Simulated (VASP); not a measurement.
Band gaps of PbTe (rock salt) from VASP (PAW), without and with spin-orbit coupling. Semilocal levels are at their own relaxed cell, hybrids and mBJ at PBE's; 0.00 means no gap at that level. Gaps are given as magnitudes, whatever the order of the bands. With spin-orbit coupling, LDA's band edges at L have crossed and the gap has reopened inverted, and PBEsol lies close to the crossing. The shift is the plain difference of the two gaps, so for LDA it understates how far spin-orbit coupling moves the bands.  Unless said otherwise, spin-orbit coupling is left out, though it shifts the bands of the heavy elements here.

The cell of the LDA run:

```
PbTe
1.0
    0.00000     3.19159     3.19159
    3.19159     0.00000     3.19159
    3.19159     3.19159     0.00000
Te Pb
1 1
Direct
  0.50000   0.50000   0.50000
  0.00000   0.00000   0.00000
```

```csv
level,gap without SOC (eV),gap with SOC (eV),shift (eV)
LDA,0.56,0.15,-0.41
PBE,0.83,(withheld),(withheld)
PBEsol,0.65,0.03,-0.62
r2SCAN,1.09,(withheld),(withheld)
```

Q: Fill in the missing entries.

A: 
- PBE, gap with SOC (eV): 0.12
- PBE, shift (eV): -0.71
- r2SCAN, gap with SOC (eV): 0.30
- r2SCAN, shift (eV): -0.79

Only levels that ran to the end are used. Left out are those held back, those with too coarse a band path, GW runs whose mesh misses a band edge, hybrids' fits of cells that aren't cubic and levels without matching references; a question may draw on a part of the rest.

The compound is PbTe in the rock salt structure.
